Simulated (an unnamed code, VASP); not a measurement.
# Cross-check of Ta16N (N/Ta(110)) between VASP and the unnamed code, part 2 of 3

Wanted: the spread between two codes on one cell, functional and k mesh. Of the first pair: The structure shown is the start of the unnamed-code relaxation below; VASP solves that cell, so the two are compared at the walk's first step.

VASP 6.6.1 and the unnamed code.

So far: Starting point; the unnamed code: relaxation, PBE.

### 3. VASP: single point, PBE, start cell, pair 1

Level of this step: PBE; plane waves and PAW (Ta_pv, N) (VASP).

The same cell, functional, mesh and smearing now go to VASP, with its own data sets.

Lines of VASP's logs that name or quote its potential files are left out.

INCAR

```
SYSTEM = Ta16N
PREC = Accurate
ENCUT = 520
EDIFF = 1E-06
NELM = 120
ISMEAR = -1
SIGMA = 0.1
LREAL = .FALSE.
ALGO = Normal
GGA = PE
NBANDS = 112
LASPH = .TRUE.
LORBIT = 11
LWAVE = .FALSE.
LCHARG = .FALSE.
ISIF = 2
LDIPOL = .TRUE.
IDIPOL = 3
DIPOL = 0.5 0.5 0.477
LVHAR = .TRUE.
GGA_COMPAT = .FALSE.
NELMDL = -8
KPAR = 4
```

POSCAR

```
Ta16N
1.0
    4.6810468914     -3.3100000000      0.0000000000
    4.6810468914      3.3100000000      0.0000000000
    0.0000000000      0.0000000000     26.8379827710
Ta N
16 1
Direct
    0.0000000000      0.0000000000      0.3353456210
    0.2499999524      0.2499999524      0.4225549698
    0.0000000000      0.0000000000      0.5098653694
    0.2499999524      0.2499999524      0.5936754687
    0.9999999524      0.4999999524      0.3353456210
    0.2500000116      0.7500000116      0.4225549698
    0.9999999524      0.4999999524      0.5098653694
    0.2500000116      0.7500000116      0.5936754687
    0.4999999524      0.9999999524      0.3353456210
    0.7500000116      0.2500000116      0.4225549698
    0.4999999524      0.9999999524      0.5098653694
    0.7500000116      0.2500000116      0.5936754687
    0.5000000116      0.5000000116      0.3353456210
    0.7499999640      0.7499999640      0.4225549698
    0.5000000116      0.5000000116      0.5098653694
    0.7499999640      0.7499999640      0.5936754687
    0.4199999585      0.4199999585      0.6646543875
```

KPOINTS

```
Automatic mesh
0
Gamma
6 6 1
0 0 0
```

The projector-augmented-wave data sets are Ta_pv and N (PBE family, release 64).

Started as:

```
> mpirun -np 4 vasp_std
```

Numbers of over 12 decimals in the logs are rounded to 6 here.

The program printed:

```text
[banner, memory and clock lines left out]
running    4 mpi-ranks, on    1 nodes
 distrk:  each k-point on    1 cores,    4 groups
 distr:  one band on    1 cores,    1 groups

 POSCAR found type information on POSCAR TaN
 POSCAR found :  2 types and      17 ions
|                                                                             |
|               ----> ADVICE to this user running VASP <----                  |
|                                                                             |
|     You have a (more or less) 'large supercell' and for larger cells it     |
|     might be more efficient to use real-space projection operators.         |
|     Therefore, try LREAL= Auto in the INCAR file.                           |
|     Mind: For very accurate calculation, you might also keep the            |
|     reciprocal projection scheme (i.e. LREAL=.FALSE.).                      |
|                                                                             |

 LDA part: xc-table for (Slater+PW92), standard interpolation
 POSCAR, INCAR and KPOINTS ok, starting setup
 FFT: planning ... GRIDC
 FFT: planning ... GRID_SOFT
 FFT: planning ... GRID
 WAVECAR not read
 entering main loop
       N       E                     dE             d eps       ncg     rms          rms(c)
DAV:   1     0.160484481777E+04    0.16048E+04   -0.10003E+05  3704   0.141E+03
DAV:   2    -0.110982492572E+03   -0.17158E+04   -0.16802E+04  3368   0.384E+02
DAV:   3    -0.198865619732E+03   -0.87883E+02   -0.83362E+02  3680   0.719E+01
DAV:   4    -0.203219877428E+03   -0.43543E+01   -0.42618E+01  3800   0.139E+01
DAV:   5    -0.203437883111E+03   -0.21801E+00   -0.21699E+00  3976   0.262E+00
DAV:   6    -0.203445694505E+03   -0.78114E-02   -0.77900E-02  3904   0.476E-01
DAV:   7    -0.203446175708E+03   -0.48120E-03   -0.48058E-03  3920   0.981E-02
DAV:   8    -0.203446205309E+03   -0.29600E-04   -0.29573E-04  3424   0.206E-02    0.518E+01
DAV:   9    -0.253010649624E+03   -0.49564E+02   -0.31112E+02  4328   0.568E+01    0.392E+01
DAV:  10    -0.431002890197E+03   -0.17799E+03   -0.28976E+03  4368   0.810E+01    0.507E+01
DAV:  11    -0.208584769436E+03    0.22242E+03   -0.81835E+02  3952   0.534E+01    0.311E+01
DAV:  12    -0.188928571639E+03    0.19656E+02   -0.22214E+02  3984   0.261E+01    0.141E+01
DAV:  13    -0.187418118498E+03    0.15105E+01   -0.44284E+01  4024   0.142E+01    0.690E+00
DAV:  14    -0.187663894889E+03   -0.24578E+00   -0.48352E+00  3752   0.513E+00    0.510E+00
[...]
DAV:  33    -0.187183175749E+03   -0.23329E-04   -0.74130E-07  2072   0.231E-03    0.114E-03
DAV:  34    -0.187183187921E+03   -0.12172E-04   -0.90052E-07  2208   0.204E-03    0.796E-04
DAV:  35    -0.187183193255E+03   -0.53339E-05   -0.17118E-07  1896   0.100E-03    0.660E-04
DAV:  36    -0.187183202269E+03   -0.90133E-05   -0.43634E-07  2016   0.139E-03    0.409E-04
DAV:  37    -0.187183205402E+03   -0.31329E-05   -0.99013E-08  1816   0.741E-04    0.493E-04
DAV:  38    -0.187183208813E+03   -0.34115E-05   -0.94959E-08  1864   0.683E-04    0.172E-04
DAV:  39    -0.187183211242E+03   -0.24287E-05   -0.98855E-08  1904   0.358E-04    0.134E-04
DAV:  40    -0.187183211927E+03   -0.68493E-06   -0.30572E-08  1744   0.292E-04
   1 F= -.18718321E+03 E0= -.18681414E+03  d E =-.738150E+00
```

From OUTCAR (step 3):

```text
ion  position               nearest neighbor table
   1  0.000  0.000  0.335-   5 2.87   9 2.87   6 2.87  10 2.87   5 2.87   9 2.87   2 3.31  14 3.31
                            13 3.31  13 3.31
   2  0.250  0.250  0.423-   6 2.87  10 2.87   9 2.87   5 2.87  10 2.87   6 2.87   7 2.87  11 2.87
                             1 3.31  14 3.31  14 3.31  13 3.31   3 3.31  15 3.31
   3  0.000  0.000  0.510-   8 2.79  12 2.79  11 2.87   7 2.87   7 2.87  11 2.87   6 2.87  10 2.87
                             4 3.25  16 3.25  15 3.31  15 3.31   2 3.31  14 3.31
   4  0.250  0.250  0.594-  17 2.48  11 2.79   7 2.79  12 2.87   8 2.87   8 2.87  12 2.87   3 3.25
                            15 3.25  16 3.31  16 3.31
   5  1.000  0.500  0.335-  13 2.87   1 2.87   2 2.87  14 2.87   1 2.87  13 2.87  10 3.31   9 3.31
                             9 3.31   6 3.31
   6  0.250  0.750  0.423-   2 2.87  14 2.87  13 2.87   1 2.87  14 2.87   2 2.87  15 2.87   3 2.87
                             9 3.31  10 3.31  10 3.31   5 3.31  11 3.31   7 3.31
   7  1.000  0.500  0.510-   4 2.79  16 2.79  15 2.87   3 2.87   3 2.87  15 2.87   2 2.87  14 2.87
                            12 3.25   8 3.25  11 3.31  11 3.31  10 3.31   6 3.31
   8  0.250  0.750  0.594-  17 2.63  15 2.79   3 2.79   4 2.87  16 2.87  16 2.87   4 2.87  11 3.25
                             7 3.25  12 3.31  12 3.31
   9  0.500  1.000  0.335-  13 2.87   1 2.87   2 2.87  14 2.87   1 2.87  13 2.87   6 3.31   5 3.31
                             5 3.31  10 3.31
  10  0.750  0.250  0.423-   2 2.87  14 2.87  13 2.87   1 2.87  14 2.87   2 2.87  15 2.87   3 2.87
                             5 3.31   6 3.31   6 3.31   9 3.31   7 3.31  11 3.31
  11  0.500  1.000  0.510-   4 2.79  16 2.79  15 2.87   3 2.87   3 2.87  15 2.87   2 2.87  14 2.87
                             8 3.25  12 3.25   7 3.31   7 3.31   6 3.31  10 3.31
  12  0.750  0.250  0.594-  17 2.63  15 2.79   3 2.79   4 2.87  16 2.87  16 2.87   4 2.87   7 3.25
                            11 3.25   8 3.31   8 3.31
  13  0.500  0.500  0.335-   5 2.87   9 2.87   6 2.87  10 2.87   9 2.87   5 2.87  14 3.31   1 3.31
                             1 3.31   2 3.31
  14  0.750  0.750  0.423-   6 2.87  10 2.87   9 2.87   5 2.87   6 2.87  10 2.87   7 2.87  11 2.87
                            13 3.31   1 3.31   2 3.31   2 3.31  15 3.31   3 3.31
  15  0.500  0.500  0.510-   8 2.79  12 2.79  11 2.87   7 2.87  11 2.87   7 2.87   6 2.87  10 2.87
                            16 3.25   4 3.25   3 3.31   3 3.31  14 3.31   2 3.31
  16  0.750  0.750  0.594-   7 2.79  11 2.79   8 2.87  12 2.87   8 2.87  12 2.87  15 3.25   3 3.25
                             4 3.31   4 3.31
  17  0.420  0.420  0.665-   4 2.48   8 2.63  12 2.63

  LATTYP: Found a base centered orthorhombic cell.
 ALAT       =     6.6200000000
 B/A-ratio  =     1.4142135624
 C/A-ratio  =     4.0540759473

 Subroutine GETGRP returns: Found  2 space group operations
 (whereof  2 operations were pure point group operations)

The static configuration has the point symmetry C_1h.

 Found     13 irreducible k-points:

   k-points           NKPTS =     13   k-points in BZ     NKDIM =     13   number of bands    NBANDS=    112

   dimension x,y,z NGX =    48 NGY =   48 NGZ =  200
   dimension x,y,z NGXF=    96 NGYF=   96 NGZF=  400

   ENCUT  =  520.0 eV  38.22 Ry    6.18 a.u.  10.66 10.66 49.90*2*pi/ulx,y,z

   NELECT =     181.0000    total number of electrons

 k-points in reciprocal lattice and weights: Automatic mesh
   0.00000000  0.00000000  0.00000000       0.028
   0.16666667 -0.00000000  0.00000000       0.111
   0.33333333  0.00000000  0.00000000       0.111
   0.50000000 -0.00000000  0.00000000       0.056
   0.16666667  0.16666667  0.00000000       0.056
   0.33333333  0.16666667  0.00000000       0.111
   0.50000000  0.16666667  0.00000000       0.111
  -0.33333333  0.16666667  0.00000000       0.111
  -0.16666667  0.16666667  0.00000000       0.056
   0.33333333  0.33333333  0.00000000       0.056
   0.50000000  0.33333333  0.00000000       0.111
  -0.33333333  0.33333333  0.00000000       0.056
   0.50000000  0.50000000  0.00000000       0.028

 dipolmoment           0.000000      0.000000      0.223057 electrons x Angstroem

 average (electrostatic) potential at core
       1 -43.8361       2 -43.4044       3 -43.2827       4 -43.8413       5 -43.8305
       6 -43.4089       7 -43.3074       8 -43.8214       9 -43.8305      10 -43.4089
      11 -43.3074      12 -43.8214      13 -43.8299      14 -43.4010      15 -43.3132
      16 -43.8809      17 -69.6479

 E-fermi :  -1.3749

 k-point     1 :       0.0000    0.0000    0.0000
  band No.  band energies     occupation
    ...
     83      -1.7516      1.95481
     84      -1.6695      1.90015
     85      -1.4861      1.50511
     86      -1.4114      1.18054
     87      -1.3467      0.85984
     88      -1.2417      0.41747
     89      -1.0826      0.10204
     90      -1.0501      0.07481
     91      -0.9114      0.01922
     92      -0.8291      0.00849
    ...

 k-point     2 :       0.1667   -0.0000    0.0000
  band No.  band energies     occupation
    ...
     85      -1.6729      1.90335
     86      -1.5797      1.77149
     87      -1.4817      1.48858
     88      -1.3856      1.05340
     89      -1.2866      0.58507
     90      -1.2351      0.39617
     91      -1.0636      0.08510
     92      -0.9925      0.04274
     93      -0.6781      0.00188
     94      -0.5975      0.00084
    ...

 k-point     3 :       0.3333    0.0000    0.0000
  band No.  band energies     occupation
    ...
     90      -1.5307      1.65214
     91      -1.4814      1.48709
     92      -1.4382      1.30633
     93      -1.3935      1.09274
     94      -1.3187      0.72620
     95      -1.1185      0.14301
     96      -1.0089      0.05019
     97      -0.5088      0.00035
     98      -0.4429      0.00018
     99      -0.1891      0.00001
    ...

  Total      -10.2845102    -11.2022603    -12.2521702      0.0000000      0.0000000     -0.6561890
  in kB      -19.8126854    -21.5806933    -23.6033015      0.0000000      0.0000000     -1.2641211
  external PRESSURE =     -21.6655601 kB  Pullay stress =       0.0000000 kB

  energy-cutoff  :      520.00
  volume of cell :      831.67
      direct lattice vectors                 reciprocal lattice vectors
     4.681046891 -3.310000000  0.000000000     0.106813713 -0.151057402  0.000000000
     4.681046891  3.310000000  0.000000000     0.106813713  0.151057402  0.000000000
     0.000000000  0.000000000 26.837982771     0.000000000  0.000000000  0.037260625

 POSITION                                       TOTAL-FORCE (eV/Angst)
 -----------------------------------------------------------------------------------
      0.00000      0.00000      9.00000         0.006882     -0.000000      0.363986
      2.34052      0.00000     11.34052        -0.029986     -0.000000     -0.448204
      0.00000      0.00000     13.68376         0.090221     -0.000000     -0.192927
      2.34052      0.00000     15.93305         1.243975     -0.000000      2.477642
      7.02157     -1.65500      9.00000         0.010740      0.014906      0.415174
      4.68105      1.65500     11.34052         0.032554      0.022277     -0.462442
      7.02157     -1.65500     13.68376         0.012425      0.258910     -0.165450
      4.68105      1.65500     15.93305        -0.506062     -0.830671      1.977731
      7.02157      1.65500      9.00000         0.010740     -0.014906      0.415174
      4.68105     -1.65500     11.34052         0.032554     -0.022277     -0.462442
      7.02157      1.65500     13.68376         0.012425     -0.258910     -0.165450
      4.68105     -1.65500     15.93305        -0.506062      0.830671      1.977731
      4.68105      0.00000      9.00000        -0.021392     -0.000000      0.398392
      7.02157      0.00000     11.34052        -0.001133     -0.000000     -0.370008
      4.68105      0.00000     13.68376        -0.012683     -0.000000     -0.023250
      7.02157      0.00000     15.93305        -0.259119     -0.000000     -0.310790
      3.93208      0.00000     17.83798        -0.116080     -0.000000     -5.424867
 -----------------------------------------------------------------------------------
    total drift:                               -0.000110      0.000000     -0.000090

  FREE ENERGIE OF THE ION-ELECTRON SYSTEM (eV)
  ---------------------------------------------------
  free  energy   TOTEN  =      -187.1832119267 eV

  energy  without entropy=     -186.4450616815  energy(sigma->0) =     -186.81413680

 vacuum level on the upper side and lower side of the slab         4.715         3.412

 total charge
# of ion       s       p       d       tot
------------------------------------------
    1        0.375   6.089   2.358   8.822
    2        0.368   6.176   2.359   8.903
    3        0.374   6.181   2.392   8.947
    4        0.370   6.135   2.315   8.821
    5        0.375   6.088   2.359   8.822
    6        0.368   6.174   2.361   8.904
    7        0.371   6.183   2.390   8.945
    8        0.368   6.116   2.346   8.830
    9        0.375   6.088   2.359   8.822
   10        0.368   6.174   2.361   8.904
   11        0.371   6.183   2.390   8.945
   12        0.368   6.116   2.346   8.830
   13        0.374   6.088   2.360   8.822
   14        0.368   6.175   2.362   8.905
   15        0.371   6.183   2.392   8.946
   16        0.377   6.088   2.398   8.863
   17        1.324   2.037   0.000   3.361
--------------------------------------------------
tot          7.267 100.276  37.850 145.393

[... 3 further parts left out ...]
```

### 4. Differences

Known differences besides the potentials themselves: the data sets hold 213 valence electrons in the unnamed code (on its PAW soft_1 files) and 181 in VASP; the cutoff is 420 eV in the unnamed code and 520 eV in VASP. Total energies have different zeros and are not compared.

Forces on 7 of the 17 atoms, those with the largest forces and the largest differences (eV/Å; atoms numbered as in POSCAR):

```
atom        unnamed x, y, z           VASP x, y, z
 Ta2  -0.030, 0.000, -0.442  -0.030, 0.000, -0.448
 Ta4    1.257, 0.000, 2.481    1.244, 0.000, 2.478
 Ta6   0.033, 0.022, -0.455   0.033, 0.022, -0.462
 Ta8  -0.511, -0.836, 1.979  -0.506, -0.831, 1.978
Ta10  0.033, -0.022, -0.455  0.033, -0.022, -0.462
Ta12   -0.511, 0.836, 1.979   -0.506, 0.831, 1.978
 N17  -0.118, 0.000, -5.442  -0.116, 0.000, -5.425
```

The forces differ by 4.1 meV/Å r.m.s., which is 0.4 % of the r.m.s. force of 0.977 eV/Å (both taken over all components). Where the cell holds vacuum, a pressure given here is an average over it and none of the material.

### 5. The unnamed code: relaxation, PBE

This run makes the geometry at which the two programs are then compared.

The structure compared here is the end of the unnamed-code relaxation.

This is the run of step 2 again, met here at its other cell.

(Part 2 of 3 ends here.)

[Lines on the potential files, build, host, timing and source positions are cut from VASP's logs without a mark.]

[Logs are printed without paths, hosts, clocks, repeated set-up lines and the standing remarks that a program may print on its own settings, such as how far it seeks lower states.]

[Hosts, paths, dates, database ids (printed as entryN), source tags and the programs' standing remarks are cut or masked in the printed files.]

[VASP runs that did not converge can be left out without a line of their own.]
